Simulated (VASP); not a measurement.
VASP runs on BeSe (space group F-43m) share one base input (PBE GGA, plane waves, VASP's PBE PAW potentials (set 64)) and change the settings named in each case.

### INCAR
```
ALGO = Normal
EDIFF = 1E-6
ENCUT = 300
GGA = PE
ISIF = 2
ISMEAR = 0
LASPH = T
LCHARG = F
LMAXMIX = 4
LREAL = F
LWAVE = F
NELM = 100
PREC = Accurate
SIGMA = 0.01
SYSTEM = BeSe
```

File KPOINTS:
```
Automatic mesh
0
Gamma
11 11 11
0 0 0
```

File POSCAR:
```
BeSe
1
    0.0000000000     2.5986990000     2.5986990000
    2.5986990000     0.0000000000     2.5986990000
    2.5986990000     2.5986990000     0.0000000000
Be Se
1 1
Direct
  0.0000000000   0.0000000000   0.0000000000
  0.2500000000   0.2500000000   0.2500000000
```

POTCAR, in this order: Be Se (PBE.64 set). Program: vasp_std.

```tsv
change	E(σ→0) (eV/atom)	pressure (GPa)
base run	-4.4286	-0.65
GGA = PS	-4.7182	-2.66
GGA_COMPAT = .FALSE., LNONCOLLINEAR = .TRUE., LSORBIT = .TRUE., MAGMOM = 0.0 0.0 0.0 0.0 0.0 0.0, program vasp_ncl	-4.4369	-0.63
KPOINTS 6×6×6 Γ-centred mesh	-4.4265	-0.61
```
 Energies of different potentials or functionals have different zeros.

The structure comes from a computed database's BeSe entry; how it stands against other phases isn't given here. The cell was not relaxed at this level, its lattice was scaled by up to 2.5 %.
